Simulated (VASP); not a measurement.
Input of a VASP 6.6.1 run:

File INCAR:

```
ALGO = Fast
EDIFF = 1E-6
ENCUT = 520
GGA = PE
ISIF = 2
ISMEAR = -1
LASPH = True
LCHARG = True
LELF = True
LREAL = False
LVHAR = True
LWAVE = False
NBANDS = 67
NELM = 100
PREC = Accurate
SIGMA = 0.1
```

File KPOINTS:

```
k-points
0
Gamma
  3 3 3
```

POSCAR

```
Ag4PdF8
1.0
    5.9241730000      0.1005840000     -0.0801980000
    0.1053350000      6.1145760000     -0.1488970000
   -0.0734720000     -0.1302560000      5.2628820000
F Ag Pd
8 4 1
Direct
    0.2981370603      0.8545788507      0.2072161647
    0.1813017611      0.1195253379      0.6840592289
    0.8048624154      0.6191659306      0.8167333612
    0.7411492106      0.3214121727      0.2873488314
    0.7202914604      0.1644171472      0.8199464009
    0.8323688307      0.8910144830      0.3265320596
    0.1967818810      0.3629949365      0.1876630277
    0.2951246914      0.6837341634      0.6803934376
    0.0031699306      0.0144456223      0.9926890118
    0.5127598819      0.0157024569      0.4881487682
    0.4902869923      0.5108372785      0.0371298795
   -0.0044833076      0.5115237943      0.4793726719
    0.4762703955      0.4120796375      0.5505039549
```

Potentials or basis: VASP PAW PBE potentials, release 64 (F, Ag, Pd).

Command:

```sh
$ cat potpaw_PBE.64/F/POTCAR potpaw_PBE.64/Ag/POTCAR potpaw_PBE.64/Pd/POTCAR > POTCAR
$ mpirun -np 1 vasp_std > vasp.out
```

(1) Estimate the largest force.

(2) What does it give for the pressure?

(3) What does it give for the band gap on the k mesh?

## Answers

(1) 1.931 eV/Å.

(2) 3.7 GPa.

(3) none (metal or under the smearing width).

Caveat: the k mesh is coarse (spacing up to 0.40 Å⁻¹), so the values aren't converged.

Time and hardware: the PBE single point behind this (13 atoms in its input) took 2 min of wall time on one MPI rank of Intel Xeon 6975P-C (Granite Rapids). The host was shared, so the time is rough.
